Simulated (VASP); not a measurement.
Calculation: revTPSS meta-GGA, VASP's PBE PAW potentials (set 64) (plane waves; VASP).

The input files of a VASP run:

INCAR:
```
! general
SYSTEM =YN
PREC   =Accurate
ENCUT  =520
LREAL  =.FALSE.
LASPH  =.TRUE.

! electronic loop
EDIFF  =1E-7
NELM   =100
ALGO   =Normal
LMAXMIX=4
LMIXTAU=.TRUE.

! smearing
ISMEAR =0
SIGMA  =0.05

! functional
METAGGA=RTPSS

! ions
ISIF   =2

! output
LWAVE  =.FALSE.
LCHARG =.FALSE.
```

File POSCAR:
```
YN
1
    0.0000000000     2.3978356123     2.3978356123
    2.3978356123     0.0000000000     2.3978356123
    2.3978356123     2.3978356123     0.0000000000
Y N
1 1
Direct
  0.0000000000   0.0000000000   0.0000000000
  0.5000000000   0.5000000000   0.5000000000
```

File KPOINTS:
```
Automatic mesh
0
Gamma
9 9 9
0 0 0
```

POTCAR, in this order: Y_sv N (PBE.64 set). Program: vasp_std.

What VASP printed:

**OSZICAR**
```
       N       E                     dE             d eps       ncg     rms          rms(c)
DAV:   1     0.962618503542E+02    0.96262E+02   -0.11130E+04   840   0.188E+03
DAV:   2     0.654648455966E+01   -0.89715E+02   -0.83535E+02  1084   0.332E+02
DAV:   3     0.180497282363E+01   -0.47415E+01   -0.46274E+01  1132   0.719E+01
DAV:   4     0.166148328213E+01   -0.14349E+00   -0.14321E+00  1056   0.126E+01
DAV:   5     0.165612004198E+01   -0.53632E-02   -0.53619E-02  1160   0.198E+00    0.802E+01
DAV:   6    -0.908436589419E+01   -0.10740E+02   -0.10959E+02   864   0.115E+02    0.247E+01
DAV:   7    -0.877914513763E+01    0.30522E+00   -0.30338E+00  1004   0.210E+01    0.103E+01
DAV:   8    -0.900161363253E+01   -0.22247E+00   -0.14000E+00  1256   0.133E+01    0.297E+00
DAV:   9    -0.953950392167E+01   -0.53789E+00   -0.77502E-01  1236   0.695E+00    0.227E+00
DAV:  10    -0.943009444740E+01    0.10941E+00   -0.19135E-01  1196   0.427E+00    0.186E+00
DAV:  11    -0.955581736578E+01   -0.12572E+00   -0.20202E-01  1272   0.392E+00    0.633E-01
DAV:  12    -0.954975545221E+01    0.60619E-02   -0.32758E-02  1072   0.195E+00    0.512E-01
DAV:  13    -0.957025023625E+01   -0.20495E-01   -0.11614E-02  1172   0.103E+00    0.128E-01
DAV:  14    -0.957020138827E+01    0.48848E-04   -0.15260E-04  1076   0.147E-01    0.454E-02
DAV:  15    -0.957019380506E+01    0.75832E-05   -0.58293E-05  1200   0.626E-02    0.129E-02
DAV:  16    -0.957026819084E+01   -0.74386E-04   -0.25672E-05   880   0.579E-02    0.721E-03
DAV:  17    -0.957026841013E+01   -0.21930E-06   -0.33268E-06  1160   0.213E-02    0.415E-03
DAV:  18    -0.957027048881E+01   -0.20787E-05   -0.55919E-07  1124   0.808E-03    0.195E-03
DAV:  19    -0.957027036552E+01    0.12329E-06   -0.12935E-07   624   0.487E-03    0.494E-04
DAV:  20    -0.957027056640E+01   -0.20088E-06   -0.36657E-08   520   0.204E-03    0.342E-04
DAV:  21    -0.957027058168E+01   -0.15283E-07   -0.68552E-09   452   0.728E-04
   1 F= -.95702706E+01 E0= -.95701870E+01  d E =-.167225E-03
```

**OUTCAR**
```
------------------------ aborting loop because EDIFF is reached ----------------------------------------
  FORCE on cell =-STRESS in cart. coord.  units (eV):
  Direction    XX          YY          ZZ          XY          YZ          ZX
  --------------------------------------------------------------------------------------
  Total        1.9750173      1.9750173      1.9750173      0.0000000      0.0000000     -0.0000000
  in kB      114.7607210    114.7607210    114.7607210      0.0000000      0.0000000     -0.0000000
  external PRESSURE =     114.7607210 kB  Pullay stress =       0.0000000 kB
  volume of cell :       27.57
      direct lattice vectors                 reciprocal lattice vectors
     0.000000000  2.397835612  2.397835612    -0.208521384  0.208521384  0.208521384
     2.397835612  0.000000000  2.397835612     0.208521384 -0.208521384  0.208521384
     2.397835612  2.397835612  0.000000000     0.208521384  0.208521384 -0.208521384
 POSITION                                       TOTAL-FORCE (eV/Angst)
 -----------------------------------------------------------------------------------
      0.00000      0.00000      0.00000         0.000000      0.000000      0.000000
      2.39784      2.39784      2.39784        -0.000000     -0.000000     -0.000000
 -----------------------------------------------------------------------------------
    total drift:                                0.000000      0.000000      0.000000
  FREE ENERGIE OF THE ION-ELECTRON SYSTEM (eV)
  ---------------------------------------------------
  free  energy   TOTEN  =        -9.5702705817 eV

  energy  without entropy=       -9.5701033565  energy(sigma->0) =       -9.57018697
```
(Selected blocks of OUTCAR.)

The compound is YN in the rock salt structure. This cell is one point of a volume scan, at 0.94 of the reference volume.
